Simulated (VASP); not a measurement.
Input:

```xyz
4
Lattice="1.9494 -3.3764 0.0000 1.9494 3.3764 0.0000 0.0000 0.0000 5.2750" Properties=species:S:1:pos:R:3 pbc="T T T"
Mn     0.0000     0.0000     2.6375
Mn     0.0000     0.0000     0.0000
Sb     1.9494     1.1255     1.3187
Sb     1.9494    -1.1255     3.9562
```
Starting moments (μB, in the order of the record's atoms Mn Mn Sb Sb): 2.1 2.1 -0.1 -0.1.

Method: LDA (Ceperley-Alder, Perdew-Zunger), VASP's LDA PAW potentials (set 64) (plane waves; VASP). Numerical set-up: 400 eV cut-off, 8×8×5 Γ-centred mesh, first-order Methfessel-Paxton smearing of 0.10 eV, potentials Mn_pv Sb.

Unless said otherwise, spin-orbit coupling is left out, though it shifts the bands of the heavy elements here.

Problem. Predict the cell moment, energy per atom (σ→0), band gap (on the k-mesh) with the smallest direct gap where there is one.

Solution. 
```json
{
 "band gap (on the k-mesh)": "none (metal, semimetal or under 0.01 eV)",
 "cell_moment": "4.25 μB",
 "energy per atom (σ→0)": "-7.366 eV/atom"
}
```

Problem. Give the moment on each site (PAW-sphere projection).

Solution. 
```csv
site,moment (μB)
Mn1,2.13
Mn2,2.13
Sb3,-0.08
Sb4,-0.08
```

Only differences to runs with the same potentials and settings are physical.

The compound is MnSb in the NiAs type structure. It was relaxed first, which changed the volume by -19 %. The start is the result of an earlier pass.
